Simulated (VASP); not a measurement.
A run of VASP 6.6.1 is set up as follows.

Contents of INCAR:

```
SYSTEM = Pd2BrCl4
PREC     = Accurate       ! precision mode
ENCUT    = 520            ! plane-wave cutoff, eV
EDIFF    = 1E-6           ! SCF threshold, eV
ISMEAR   = -1             ! smearing method
SIGMA    = 0.1            ! smearing width, eV
LREAL    = .False.        ! projectors in reciprocal space
LASPH    = .True.         ! aspherical terms in the spheres
NELM     = 60             ! most SCF steps
ALGO     = Fast           ! electronic algorithm
ISIF     = 2              ! what is computed and relaxed
LWAVE    = .False.        ! write WAVECAR
LCHARG   = .False.        ! write CHGCAR
GGA      = PE             ! functional
NBANDS   = 36             ! bands
```

Contents of KPOINTS:

```
Automatic mesh
0
Gamma
  4 4 2
  0 0 0
```

POSCAR

```
Pd2BrCl4
1.0
    3.9521810000      0.0489530000      0.0006240000
    0.0429150000      3.5418880000     -0.0273890000
    0.0018000000     -0.0902050000     12.2328110000
Pd Cl Br
2 4 1
Direct
    0.9844249829      0.5888089709      0.9975276825
    0.4605832207      0.0266145033      0.4892136845
    0.1391398302      0.0318658487      0.1287132574
    0.3143724592      0.5204107733      0.6320619490
    0.6803668576      0.5066967099      0.3650794872
    0.7813274583      0.9483279871      0.8799827126
    0.7866902830      0.1214795472      0.6829532728
```

Potentials or basis: VASP PAW PBE potentials, release 64 (Pd, Cl, Br).

The run is started by

```console
$ cat potpaw_PBE.64/Pd/POTCAR potpaw_PBE.64/Cl/POTCAR potpaw_PBE.64/Br/POTCAR > POTCAR
$ mpirun -np 1 vasp_std > vasp.out
```

Q: Predict the largest force.

A: 3.944 eV/Å.

Q: Predict the pressure.

A: 5.1 GPa.

Q: Estimate the band gap on the k mesh.

A: None (metal or under the smearing width).

Forces in eV/Å, atoms in the order of the input:
```
Pd   0.802 -3.059  2.357
Pd   0.569 -0.310 -0.036
Cl  -0.203  0.688 -0.752
Cl  -0.843  1.834 -2.153
Cl  -0.556  0.192  0.782
Cl  -0.372  1.933 -0.179
Br   0.603 -1.278 -0.019
```

Caveat: the k mesh is coarse (spacing up to 0.44 Å⁻¹), so the values aren't converged; an odd number of electrons without spin polarisation forces a metal; a magnetic or distorted state may lie lower.

Run time: the PBE single point behind this (7 atoms in its input) needed 2.9 min of wall time on one MPI rank of Intel Xeon Platinum 8559C (Emerald Rapids). The host was shared, so the time is rough.
